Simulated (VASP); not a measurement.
Output of a VASP run:

**OSZICAR**
```
...
DAV:   1    -0.676080241492E+02   -0.24371E+00   -0.65919E+00  1312   0.191E+01    0.466E+00
DAV:   2    -0.678466251333E+02   -0.23860E+00   -0.47919E+00  1592   0.203E+01    0.568E+00
DAV:   3    -0.674030498411E+02    0.44358E+00   -0.25797E+00  1680   0.161E+01    0.148E+00
DAV:   4    -0.673903507073E+02    0.12699E-01   -0.20852E-01  1440   0.234E+00    0.714E-01
DAV:   5    -0.673874846997E+02    0.28660E-02   -0.10832E-02  1560   0.901E-01    0.332E-01
DAV:   6    -0.673871525572E+02    0.33214E-03   -0.11081E-03  1400   0.190E-01    0.212E-01
DAV:   7    -0.673871432955E+02    0.92617E-05   -0.10153E-04  1664   0.523E-02    0.762E-02
DAV:   8    -0.673871451793E+02   -0.18838E-05   -0.58601E-05  1680   0.520E-02    0.179E-02
DAV:   9    -0.673871415147E+02    0.36646E-05   -0.76498E-06  1280   0.210E-02    0.766E-03
DAV:  10    -0.673871412450E+02    0.26972E-06   -0.11708E-06   696   0.596E-03
   2 F= -.67387141E+02 E0= -.67387141E+02  d E =-.228263E-01
       N       E                     dE             d eps       ncg     rms          rms(c)
DAV:   1    -0.673988301515E+02   -0.11689E-01   -0.29033E-01  1312   0.404E+00    0.966E-01
DAV:   2    -0.674105792237E+02   -0.11749E-01   -0.22082E-01  1624   0.443E+00    0.122E+00
DAV:   3    -0.673897916330E+02    0.20788E-01   -0.11975E-01  1632   0.323E+00    0.318E-01
DAV:   4    -0.673891650776E+02    0.62656E-03   -0.78472E-03  1504   0.471E-01    0.137E-01
DAV:   5    -0.673890323362E+02    0.13274E-03   -0.42240E-04  1544   0.179E-01    0.571E-02
DAV:   6    -0.673890002683E+02    0.32068E-04   -0.54948E-05  1320   0.374E-02    0.426E-02
DAV:   7    -0.673890000568E+02    0.21141E-06   -0.46148E-06  1056   0.156E-02
   3 F= -.67389000E+02 E0= -.67389000E+02  d E =-.246851E-01
       N       E                     dE             d eps       ncg     rms          rms(c)
DAV:   1    -0.673891576955E+02   -0.15743E-03   -0.53126E-03  1312   0.537E-01    0.132E-01
DAV:   2    -0.673893679210E+02   -0.21023E-03   -0.40725E-03  1608   0.595E-01    0.165E-01
DAV:   3    -0.673889888541E+02    0.37907E-03   -0.22120E-03  1648   0.441E-01    0.442E-02
DAV:   4    -0.673889756712E+02    0.13183E-04   -0.15343E-04  1488   0.646E-02    0.193E-02
DAV:   5    -0.673889714456E+02    0.42256E-05   -0.80523E-06  1312   0.256E-02    0.800E-03
DAV:   6    -0.673889694132E+02    0.20324E-05   -0.11155E-06   736   0.634E-03    0.438E-03
DAV:   7    -0.673889689044E+02    0.50882E-06   -0.27748E-07   672   0.390E-03
   4 F= -.67388969E+02 E0= -.67388969E+02  d E =-.246539E-01
       N       E                     dE             d eps       ncg     rms          rms(c)
DAV:   1    -0.673919447945E+02   -0.29754E-02   -0.58896E-01  1296   0.384E+00    0.847E-01
DAV:   2    -0.674014696057E+02   -0.95248E-02   -0.13239E-01  1632   0.279E+00    0.844E-01
DAV:   3    -0.673943473917E+02    0.71222E-02   -0.53529E-02  1592   0.221E+00    0.482E-01
DAV:   4    -0.673939079407E+02    0.43945E-03   -0.27253E-03  1536   0.408E-01    0.328E-01
DAV:   5    -0.673937575364E+02    0.15040E-03   -0.13576E-03  1672   0.277E-01    0.863E-02
DAV:   6    -0.673937108705E+02    0.46666E-04   -0.32136E-04  1608   0.141E-01    0.448E-02
DAV:   7    -0.673937094315E+02    0.14390E-05   -0.26406E-05  1424   0.250E-02    0.345E-02
DAV:   8    -0.673937068398E+02    0.25917E-05   -0.15606E-05  1240   0.171E-02    0.775E-03
DAV:   9    -0.673937059953E+02    0.84456E-06   -0.47330E-06   984   0.170E-02
   5 F= -.67393706E+02 E0= -.67393706E+02  d E =-.473709E-02
```

OUTCAR:
```
------------------------ aborting loop because EDIFF is reached ----------------------------------------
  FORCE on cell =-STRESS in cart. coord.  units (eV):
  Direction    XX          YY          ZZ          XY          YZ          ZX
  --------------------------------------------------------------------------------------
  Total       -0.0784589     -0.0784589     -0.0784589      0.0000000      0.0000000      0.0000000
  in kB       -0.7847623     -0.7847623     -0.7847623      0.0000000      0.0000000      0.0000000
  external PRESSURE =      -0.7847623 kB  Pullay stress =       0.0000000 kB
  volume of cell :      160.18
      direct lattice vectors                 reciprocal lattice vectors
     5.430897753 -0.000000000 -0.000000000     0.184131620  0.000000000  0.000000000
    -0.000000000  5.430897753  0.000000000     0.000000000  0.184131620  0.000000000
    -0.000000000 -0.000000000  5.430897753     0.000000000 -0.000000000  0.184131620
  FREE ENERGIE OF THE ION-ELECTRON SYSTEM (eV)
  ---------------------------------------------------
  free  energy   TOTEN  =       -67.3937059953 eV

  energy  without entropy=      -67.3937058064  energy(sigma->0) =      -67.39370590

 reached required accuracy - stopping structural energy minimisation
```
(Selected blocks of OUTCAR.)

File POSCAR:
```
FeS2
1
    5.4551060000     0.0000000000     0.0000000000
    0.0000000000     5.4551060000     0.0000000000
    0.0000000000     0.0000000000     5.4551060000
Fe S
4 8
Direct
  0.0000000000   0.5000000000   0.5000000000
  0.5000000000   0.5000000000   0.0000000000
  0.5000000000   0.0000000000   0.5000000000
  0.0000000000   0.0000000000   0.0000000000
  0.3853800000   0.1146200000   0.8853800000
  0.6146200000   0.8853800000   0.1146200000
  0.1146200000   0.8853800000   0.3853800000
  0.8853800000   0.1146200000   0.6146200000
  0.8853800000   0.3853800000   0.1146200000
  0.1146200000   0.6146200000   0.8853800000
  0.6146200000   0.6146200000   0.6146200000
  0.3853800000   0.3853800000   0.3853800000
```

Task: Write an INCAR and KPOINTS that could have produced this output.

Result: One answer among several that fit: the input of the run itself, revPBE GGA, plane waves, VASP's PBE PAW potentials (set 64).

### INCAR
```
EDIFF=1E-6   # SCF stop (eV)
ISMEAR=-1
IBRION=2   # conjugate gradients
NELM=100   # most electronic steps
NSW=50
PREC=Accurate
SYSTEM=FeS2
GGA=RE   # revPBE
LMAXMIX=4   # l cut-off of mixed one-centre charges
EDIFFG=-0.01   # ionic stop
ENCUT=300
SIGMA=0.02   # width (eV)
LREAL=.FALSE.   # projection in real space or not
LCHARG=.FALSE.
LWAVE=.FALSE.
ISIF=3
LASPH=.TRUE.
ALGO=Normal
```

### KPOINTS
```
Automatic mesh
0
Gamma
4 4 4
0 0 0
```

POTCAR, in this order: Fe S (PBE.64 set). Program: vasp_std.

At this cut-off the stress carries a Pulay error, which pulls relaxed volumes low.

The structure comes from a computed database's FeS2 entry; how it stands against other phases isn't given here. This run relaxes it. Symmetry was kept, so distortions that lower it aren't found. The run is one of a series of settings (EDIFFG = -0.01, IBRION = 2, ISIF = 3, NSW = 50 against the base run), some of them coarse on purpose. The run is not spin-polarised, so no magnetic state was tried.
